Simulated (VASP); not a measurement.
**BaNi2P2: convergence with the SCF threshold and k-mesh**

A convergence test on BaNi2P2: the SCF threshold and k-mesh. The series runs use PBEsol. The SCF threshold tried: EDIFF = 0.01; EDIFF = 0.001; EDIFF = 1E-04; EDIFF = 1E-05; EDIFF = 1E-06; EDIFF = 1E-08. The k-mesh tried: 2 2 2; 3 3 3; 4 4 4; 5 5 5; 7 7 7; 9 9 9; 11 11 11. The start is a computed cell from the Materials Project.

Method: PBEsol, spin-polarised from a ferromagnetic start; plane waves and PAW (Ba_sv, Ni, P), in VASP 6.6.1.

## 1. The structure

The structure is tetragonal, space group I4/mmm (No. 139). The conventional cell has a = 3.909 Å, b = 3.909 Å, c = 12.082 Å, α = 90.00°, β = 90.00°, γ = 90.00°. Nearest to Ba lie 10 P at 3.38 to 4.10 Å and 8 Ni at 3.60 Å and 4 Ba at 3.91 Å. Nearest to Ni lie 4 P at 2.23 Å and 4 Ni at 2.76 Å and 4 Ba at 3.60 Å. Nearest to P lie 4 Ni at 2.23 Å and 5 Ba at 3.38 to 4.10 Å and 9 P at 3.51 to 3.91 Å. Farther neighbours are not listed.

Structure file:

```xyz
5
Lattice="-3.9095 0.0000 0.0000 0.0000 3.9095 0.0000 1.9547 -1.9547 -6.0411" Properties=species:S:1:pos:R:3 pbc="T T T"
Ba    0.0000    0.0000    0.0000
Ni   -1.9547    0.0000   -3.0206
Ni    0.0000    1.9547   -3.0206
P     0.0000    0.0000   -4.0987
P    -1.9547    1.9547   -1.9425
```

## 2. SCF threshold: EDIFF = 0.01

EDIFF stops the electronic loop; forces need it tighter than energies do. PBEsol restores the gradient expansion of exchange and is tuned for the cells of solids.

The input, INCAR:

```
SYSTEM = BaNi2P2
PREC = Accurate
ENCUT = 400
EDIFF = 0.01
NELM = 100
ISMEAR = -1
SIGMA = 0.05
LREAL = .FALSE.
ALGO = Normal
GGA = PS
NBANDS = 30
ISPIN = 2
MAGMOM = 0 1 1 0 0
LASPH = .TRUE.
LMAXMIX = 4
LORBIT = 11
LWAVE = .FALSE.
LCHARG = .FALSE.
KPAR = 4
ISIF = 2
```

The input, POSCAR:

```
BaNi2P2
1.0
   -3.9094938842      0.0000000000      0.0000000000
    0.0000000000      3.9094938842      0.0000000000
    1.9547469421     -1.9547469421     -6.0411301560
Ba Ni P
1 2 2
Direct
    0.0000000000      0.0000000000      0.0000000000
    0.7500000000      0.2500000000      0.5000000000
    0.2500000000      0.7500000000      0.5000000000
    0.3392298700      0.3392298700      0.6784597400
    0.6607701300      0.6607701300      0.3215402600
```

The input, KPOINTS:

```
Automatic mesh
0
Gamma
7 7 7
0 0 0
```

The projector-augmented-wave data sets are Ba_sv, Ni and P (PBE family, release 64).

Run with:

```bash
mpirun -np 4 vasp_std
```

What it wrote:

```text
[banner, memory and clock lines left out]
running    4 mpi-ranks, on    1 nodes
 distrk:  each k-point on    1 cores,    4 groups
 distr:  one band on    1 cores,    1 groups

 POSCAR found type information on POSCAR BaNiP
 POSCAR found :  3 types and       5 ions
|                                                                             |
|               ----> ADVICE to this user running VASP <----                  |
|                                                                             |
|     You enforced a specific xc type in the INCAR file but a different       |
|     [... a line on the potential file left out ...]
|     I HOPE YOU KNOW WHAT YOU ARE DOING!                                     |
|                                                                             |

 LDA part: xc-table for (Slater+PW92), standard interpolation
 POSCAR, INCAR and KPOINTS ok, starting setup
 FFT: planning ... GRIDC
 FFT: planning ... GRID_SOFT
 FFT: planning ... GRID
 WAVECAR not read
 entering main loop
       N       E                     dE             d eps       ncg     rms          rms(c)
DAV:   1     0.255211566929E+03    0.25521E+03   -0.14852E+04  4800   0.115E+03
DAV:   2    -0.118810932925E+02   -0.26709E+03   -0.25348E+03  5014   0.281E+02
DAV:   3    -0.339452878196E+02   -0.22064E+02   -0.21485E+02  5828   0.933E+01
DAV:   4    -0.347922827201E+02   -0.84699E+00   -0.84127E+00  6706   0.173E+01
DAV:   5    -0.348185278095E+02   -0.26245E-01   -0.26223E-01  6356   0.274E+00    0.249E+01
DAV:   6    -0.494218161119E+02   -0.14603E+02   -0.15377E+02  5798   0.168E+02    0.457E+01
DAV:   7    -0.317837634265E+02    0.17638E+02   -0.34082E+01  5922   0.100E+02    0.124E+01
DAV:   8    -0.300035792628E+02    0.17802E+01   -0.10113E+01  7306   0.412E+01    0.422E+00
DAV:   9    -0.300851039340E+02   -0.81525E-01   -0.15970E+00  6208   0.740E+00    0.183E+00
DAV:  10    -0.300979464061E+02   -0.12842E-01   -0.92893E-02  6996   0.285E+00    0.913E-01
DAV:  11    -0.300974147267E+02    0.53168E-03   -0.63511E-03  2814   0.616E-01
   1 F= -.30097415E+02 E0= -.30082984E+02  d E =-.288623E-01  mag=    -0.0095
```

Wall time 25 s (4 MPI ranks of Intel Xeon Platinum 8488C (Sapphire Rapids), shared host); peak memory 1.1 GiB; 94 s of CPU time.

The logs omit lines about the potential files and the build; timing stands in the text.

From OUTCAR (step 2):

```text
ion  position               nearest neighbor table
   1  0.000  0.000  0.000-   4 3.38   5 3.38   5 3.38   5 3.38   4 3.38   4 3.38   5 3.38   4 3.38
                             2 3.60   2 3.60   3 3.60   2 3.60   2 3.60   3 3.60   3 3.60   3 3.60
   2  0.750  0.250  0.500-   4 2.23   5 2.23   5 2.23   4 2.23   3 2.76   3 2.76   3 2.76   3 2.76
                             1 3.60   1 3.60   1 3.60   1 3.60
   3  0.250  0.750  0.500-   4 2.23   5 2.23   5 2.23   4 2.23   2 2.76   2 2.76   2 2.76   2 2.76
                             1 3.60   1 3.60   1 3.60   1 3.60
   4  0.339  0.339  0.678-   3 2.23   2 2.23   2 2.23   3 2.23   1 3.38   1 3.38   1 3.38   1 3.38

  LATTYP: Found a body centered tetragonal cell.
 ALAT       =     3.9094938842
 C/A-ratio  =     3.0904921890

 Subroutine GETGRP returns: Found 16 space group operations
 (whereof 16 operations were pure point group operations)

The static configuration has the point symmetry D_4h.

 Found     40 irreducible k-points:

   k-points           NKPTS =     40   k-points in BZ     NKDIM =     40   number of bands    NBANDS=     30

   dimension x,y,z NGX =    28 NGY =   28 NGZ =   48
   dimension x,y,z NGXF=    56 NGYF=   56 NGZF=   96

   ENCUT  =  400.0 eV  29.40 Ry    5.42 a.u.   6.38  6.38 10.83*2*pi/ulx,y,z

   NELECT =      40.0000    total number of electrons

 k-points in reciprocal lattice and weights: Automatic mesh
   0.00000000  0.00000000  0.00000000       0.003
   0.14285714  0.00000000 -0.00000000       0.023
   0.28571429  0.00000000 -0.00000000       0.023
   0.42857143  0.00000000 -0.00000000       0.023
   0.14285714  0.14285714 -0.00000000       0.023
   0.28571429  0.14285714 -0.00000000       0.047
   0.42857143  0.14285714 -0.00000000       0.047
  -0.42857143  0.14285714  0.00000000       0.047
  -0.28571429  0.14285714  0.00000000       0.047
[...]
0.00000000  0.00000000  0.42857143       0.006
   0.14285714  0.00000000  0.42857143       0.012

 average (electrostatic) potential at core
       1 -33.4586       2 -85.1672       3 -85.1672       4 -82.3263       5 -82.3263

 E-fermi :   6.3183

 spin component 1
 k-point     1 :       0.0000    0.0000    0.0000
  band No.  band energies     occupation
    ...
     15       4.4891      1.00000
     16       4.6438      1.00000
     17       4.9618      1.00000
     18       4.9618      1.00000
     19       5.2350      1.00000
     20       6.6759      0.00078
     21       8.1821      0.00000
     22       8.1821      0.00000
     23       8.8482      0.00000
     24       9.3700      0.00000
    ...

 k-point     2 :       0.1429    0.0000   -0.0000
  band No.  band energies     occupation
    ...
     15       4.3963      1.00000
     16       4.6888      1.00000
     17       4.7314      1.00000
     18       4.7513      1.00000
     19       5.5443      1.00000
     20       6.5569      0.00840
     21       7.9335      0.00000
     22       8.0380      0.00000
     23       8.4513      0.00000
     24       9.6564      0.00000
    ...

 k-point     3 :       0.2857    0.0000   -0.0000
  band No.  band energies     occupation
    ...
     16       4.3985      1.00000
     17       4.4530      1.00000
     18       4.8412      1.00000
     19       6.0925      0.98918
     20       6.1190      0.98177
     21       7.4740      0.00000
     22       7.7350      0.00000
     23       8.6938      0.00000
     24       9.5634      0.00000
     25      10.3645      0.00000
    ...

 k-point     4 :       0.4286    0.0000   -0.0000
  band No.  band energies     occupation
    ...
     14       3.8892      1.00000
     15       3.9703      1.00000
     16       4.0240      1.00000
     17       4.4375      1.00000
     18       4.6542      1.00000
     19       6.3559      0.32038
     20       6.6040      0.00329
     21       7.1274      0.00000
     22       7.2200      0.00000
     23       8.5781      0.00000
    ...

 k-point     5 :       0.1429    0.1429   -0.0000
  band No.  band energies     occupation
    ...
     15       4.3322      1.00000
     16       4.5536      1.00000
     17       4.6522      1.00000
     18       4.8431      1.00000
     19       5.4807      1.00000
     20       6.6650      0.00097
     21       7.2087      0.00000
     22       8.0461      0.00000
     23       8.5817      0.00000
     24       9.6977      0.00000
    ...

 k-point     6 :       0.2857    0.1429   -0.0000
  band No.  band energies     occupation
    ...
     16       4.3589      1.00000
     17       4.4056      1.00000
     18       4.8566      1.00000
     19       5.7409      0.99999
     20       6.2765      0.69773
     21       6.9713      0.00000
     22       7.4074      0.00000
     23       8.8208      0.00000
     24       9.7742      0.00000
     25      10.1614      0.00000
    ...

  Total       -1.2980673     -1.2980673     -1.6191285      0.0000000      0.0000000     -0.0000000
  in kB      -22.5241554    -22.5241554    -28.0952334      0.0000000      0.0000000     -0.0000000
  external PRESSURE =     -24.3811814 kB  Pullay stress =       0.0000000 kB

  energy-cutoff  :      400.00
  volume of cell :       92.33
      direct lattice vectors                 reciprocal lattice vectors
    -3.909493884  0.000000000  0.000000000    -0.255787585  0.000000000 -0.082765970
     0.000000000  3.909493884  0.000000000     0.000000000  0.255787585 -0.082765970
     1.954746942 -1.954746942 -6.041130156     0.000000000  0.000000000 -0.165531941

 POSITION                                       TOTAL-FORCE (eV/Angst)
 -----------------------------------------------------------------------------------
      0.00000      0.00000      0.00000         0.000000     -0.000000      0.000000
     -1.95475      0.00000     -3.02057         0.000000     -0.000000      0.000000
      0.00000      1.95475     -3.02057        -0.000000      0.000000      0.000000
      0.00000     -0.00000     -4.09866         0.000000     -0.000000     -0.084150
     -1.95475      1.95475     -1.94247        -0.000000      0.000000      0.084150
 -----------------------------------------------------------------------------------
    total drift:                               -0.000000      0.000000     -0.000000

  FREE ENERGIE OF THE ION-ELECTRON SYSTEM (eV)
  ---------------------------------------------------
  free  energy   TOTEN  =       -30.0974147267 eV

  energy  without entropy=      -30.0685523781  energy(sigma->0) =      -30.08298355

 total charge
# of ion       s       p       d       tot
------------------------------------------
    1        2.004   5.578   0.364   7.946
    2        0.490   0.573   8.436   9.499
    3        0.490   0.573   8.436   9.499
    4        1.030   1.444   0.000   2.474
    5        1.030   1.444   0.000   2.474
--------------------------------------------------
tot          5.044   9.612  17.236  31.892

 magnetization (x)
# of ion       s       p       d       tot
------------------------------------------
    1        0.000  -0.000   0.000   0.000
    2        0.000   0.000  -0.003  -0.003
    3        0.000   0.000  -0.003  -0.003
    4        0.000   0.001   0.000   0.001
    5        0.000   0.001   0.000   0.001
--------------------------------------------------
tot          0.000   0.002  -0.006  -0.004

[... 6 further parts left out ...]
```

The moments of the start collapse, so the state is non-magnetic; other starts or orders were not tried. Harder data sets than Ba_sv exist (the GW ones), and pressures, volumes and forces can shift noticeably with them. The PAW data sets were made with PBE, which is usual practice but a small mismatch for other functionals.

Numbers from this step:

| Item | Value |
| --- | --- |
| SCF cycles | 11 |
| electrons | 40 |
| bands | 30 |
| irreducible k-points | 40 |
| symmetry operations | 16 |
| free energy (TOTEN) | -30.10 eV |
| energy at zero smearing | -30.08 eV |
| Fermi energy | 6.318 eV |
| pressure | -2.438 GPa |
| moment of the cell, from the last line of the log | -0.0095 μB |
| metallic | yes |

Spin moment in the PAW sphere by atom:

```csv
atom,spin moment in the PAW sphere (μB)
Ba1,0.0000
Ni2,-0.0030
Ni3,-0.0030
P4,0.0010
P5,0.0010
```

The series starts at -6.0166 eV an atom and -2.44 GPa, after 11 cycles in 25 s.

## 3. SCF threshold: EDIFF = 0.001

INCAR, as its differences from that of step 2:

```diff
@@ -3,3 +3,3 @@
 ENCUT = 400
-EDIFF = 0.01
+EDIFF = 0.001
 NELM = 100
```

POSCAR is that of step 2.

KPOINTS is that of step 2.

Run with:

```bash
mpirun -np 4 vasp_std
```

What it wrote:

```text
[banner, memory and clock lines left out]
running    4 mpi-ranks, on    1 nodes
[...]
[... a notice as in an earlier step ...]

 LDA part: xc-table for (Slater+PW92), standard interpolation
 POSCAR, INCAR and KPOINTS ok, starting setup
[...]
entering main loop
       N       E                     dE             d eps       ncg     rms          rms(c)
[... 9 cycles as in an earlier step ...]
DAV:  10    -0.300979471020E+02   -0.12843E-01   -0.92900E-02  7030   0.285E+00    0.913E-01
DAV:  11    -0.300975947776E+02    0.35232E-03   -0.81452E-03  6550   0.616E-01
   1 F= -.30097595E+02 E0= -.30083164E+02  d E =-.288624E-01  mag=    -0.0120
```

It took 26 s on 4 MPI ranks; peak memory 1.1 GiB; 1.7 min of CPU time.

OUTCAR, selected parts (step 3):

```text
  Total       -1.4599108     -1.4599108     -1.7874961      0.0000000      0.0000000      0.0000000
  in kB      -25.3324762    -25.3324762    -31.0167590      0.0000000      0.0000000      0.0000000
  external PRESSURE =     -27.2272371 kB  Pullay stress =       0.0000000 kB

 POSITION                                       TOTAL-FORCE (eV/Angst)
 -----------------------------------------------------------------------------------
      0.00000      0.00000      0.00000        -0.000000     -0.000000      0.000000
     -1.95475      0.00000     -3.02057         0.000000      0.000000      0.000000
      0.00000      1.95475     -3.02057         0.000000      0.000000      0.000000
      0.00000     -0.00000     -4.09866         0.000000     -0.000000     -0.073176
     -1.95475      1.95475     -1.94247        -0.000000      0.000000      0.073176
 -----------------------------------------------------------------------------------
    total drift:                               -0.000000      0.000000     -0.000000

  FREE ENERGIE OF THE ION-ELECTRON SYSTEM (eV)
  ---------------------------------------------------
  free  energy   TOTEN  =       -30.0975947776 eV

  energy  without entropy=      -30.0687323363  energy(sigma->0) =      -30.08316356

 magnetization (x)
# of ion       s       p       d       tot
------------------------------------------
    1        0.000  -0.000   0.000   0.001
    2        0.000   0.000  -0.002  -0.002
    3        0.000   0.000  -0.002  -0.002
    4       -0.000   0.000   0.000   0.000
    5       -0.000   0.000   0.000   0.000
--------------------------------------------------
tot          0.000   0.002  -0.004  -0.002

[... 2 parts as in an earlier step ...]

[... 1 further part left out ...]
[key lines of the parts left out:]
E-fermi :   6.3183
```

Against the run before the energy moves by -0.04 meV an atom and the pressure by -0.28 GPa, after 11 cycles in 26 s.

## 4. SCF threshold: EDIFF = 1E-04

INCAR, as its differences from that of step 3:

```diff
@@ -3,3 +3,3 @@
 ENCUT = 400
-EDIFF = 0.001
+EDIFF = 1E-04
 NELM = 100
```

POSCAR is that of step 3.

KPOINTS is that of step 3.

Run with:

```bash
mpirun -np 4 vasp_std
```

What it wrote:

```text
[... set-up lines as in an earlier step ...]
 entering main loop
       N       E                     dE             d eps       ncg     rms          rms(c)
[... 10 cycles as in an earlier step ...]
DAV:  11    -0.300975947875E+02    0.35231E-03   -0.81453E-03  6584   0.616E-01    0.561E-01
DAV:  12    -0.300971760749E+02    0.41871E-03   -0.18442E-03  6730   0.350E-01    0.154E-01
DAV:  13    -0.300972378008E+02   -0.61726E-04   -0.26953E-04  4846   0.147E-01
   1 F= -.30097238E+02 E0= -.30082827E+02  d E =-.288207E-01  mag=     0.0007
```

Wall time 31 s (4 MPI ranks); peak memory 1.1 GiB; 2 min of CPU time.

OUTCAR, selected parts (step 4):

```text
  Total       -1.1478158     -1.1478158     -1.4663591      0.0000000      0.0000000     -0.0000000
  in kB      -19.9169812    -19.9169812    -25.4443678      0.0000000      0.0000000     -0.0000000
  external PRESSURE =     -21.7594434 kB  Pullay stress =       0.0000000 kB

 POSITION                                       TOTAL-FORCE (eV/Angst)
 -----------------------------------------------------------------------------------
      0.00000      0.00000      0.00000         0.000000     -0.000000      0.000000
     -1.95475      0.00000     -3.02057         0.000000     -0.000000      0.000000
      0.00000      1.95475     -3.02057        -0.000000      0.000000      0.000000
      0.00000     -0.00000     -4.09866         0.000000     -0.000000     -0.083231
     -1.95475      1.95475     -1.94247        -0.000000      0.000000      0.083231
 -----------------------------------------------------------------------------------
    total drift:                               -0.000000      0.000000     -0.000000

  FREE ENERGIE OF THE ION-ELECTRON SYSTEM (eV)
  ---------------------------------------------------
  free  energy   TOTEN  =       -30.0972378008 eV

  energy  without entropy=      -30.0684171447  energy(sigma->0) =      -30.08282747

 magnetization (x)
# of ion       s       p       d       tot
------------------------------------------
    1        0.000   0.000  -0.000  -0.000
    2        0.000  -0.000   0.001   0.001
    3        0.000  -0.000   0.001   0.001
    4        0.000  -0.000   0.000  -0.000
    5        0.000  -0.000   0.000  -0.000
--------------------------------------------------
tot          0.000  -0.000   0.001   0.001

[... 2 parts as in an earlier step ...]

[... 1 further part left out ...]
[key lines of the parts left out:]
E-fermi :   6.3253
```

Against the run before the energy moves by +0.07 meV an atom and the pressure by +0.55 GPa, after 13 cycles in 31 s.

## 5. SCF threshold: EDIFF = 1E-05

INCAR, as its differences from that of step 4:

```diff
@@ -3,3 +3,3 @@
 ENCUT = 400
-EDIFF = 1E-04
+EDIFF = 1E-05
 NELM = 100
```

POSCAR is that of step 4.

KPOINTS is that of step 4.

Run with:

```bash
mpirun -np 4 vasp_std
```

What it wrote:

```text
[... set-up lines as in an earlier step ...]
 entering main loop
       N       E                     dE             d eps       ncg     rms          rms(c)
[... 12 cycles as in an earlier step ...]
DAV:  13    -0.300972392994E+02   -0.63225E-04   -0.28451E-04  6292   0.147E-01    0.561E-02
DAV:  14    -0.300972504848E+02   -0.11185E-04   -0.34784E-05  5624   0.566E-02    0.333E-02
DAV:  15    -0.300972494275E+02    0.10573E-05   -0.60214E-06  3198   0.253E-02
   1 F= -.30097249E+02 E0= -.30082831E+02  d E =-.288361E-01  mag=     0.0005
```

Wall time 36 s (4 MPI ranks); peak memory 1.1 GiB.

OUTCAR, selected parts (step 5):

```text
  Total       -1.2085978     -1.2085978     -1.5181547      0.0000000      0.0000000      0.0000000
  in kB      -20.9716747    -20.9716747    -26.3431278      0.0000000      0.0000000      0.0000000
  external PRESSURE =     -22.7621591 kB  Pullay stress =       0.0000000 kB

 POSITION                                       TOTAL-FORCE (eV/Angst)
 -----------------------------------------------------------------------------------
      0.00000      0.00000      0.00000        -0.000000      0.000000      0.000000
     -1.95475      0.00000     -3.02057         0.000000     -0.000000      0.000000
      0.00000      1.95475     -3.02057         0.000000      0.000000      0.000000
      0.00000     -0.00000     -4.09866         0.000000     -0.000000     -0.081384
     -1.95475      1.95475     -1.94247        -0.000000      0.000000      0.081384
 -----------------------------------------------------------------------------------
    total drift:                               -0.000000      0.000000     -0.000000

  FREE ENERGIE OF THE ION-ELECTRON SYSTEM (eV)
  ---------------------------------------------------
  free  energy   TOTEN  =       -30.0972494275 eV

  energy  without entropy=      -30.0684133701  energy(sigma->0) =      -30.08283140

 magnetization (x)
# of ion       s       p       d       tot
------------------------------------------
    1        0.000   0.000  -0.000  -0.000
    2        0.000   0.000   0.000   0.000
    3        0.000   0.000   0.000   0.000
    4       -0.000  -0.000   0.000  -0.000
    5       -0.000  -0.000   0.000  -0.000
--------------------------------------------------
tot          0.000   0.000   0.001   0.001

[... 2 parts as in an earlier step ...]

[... 1 further part left out ...]
[key lines of the parts left out:]
E-fermi :   6.3254
```

Against the run before the energy stays within 0.01 meV an atom; the pressure moves by -0.10 GPa, after 15 cycles in 36 s.

[end of part 1 of 3]

[Lines on the potential files, build, host, timing and source positions are cut from VASP's logs without a mark.]

[Logs are printed without paths, hosts, clocks, repeated set-up lines and the standing remarks that a program may print on its own settings, such as how far it seeks lower states.]

[Hosts, paths, dates, database ids (printed as entryN), source tags and the programs' standing remarks are cut or masked in the printed files.]

[A measured line is paired with the nearest computed mode of its activity, which favours agreement.]

[In band tables of VASP the shares of atoms and orbitals are scaled to a sum of 1 inside the atoms' spheres.]
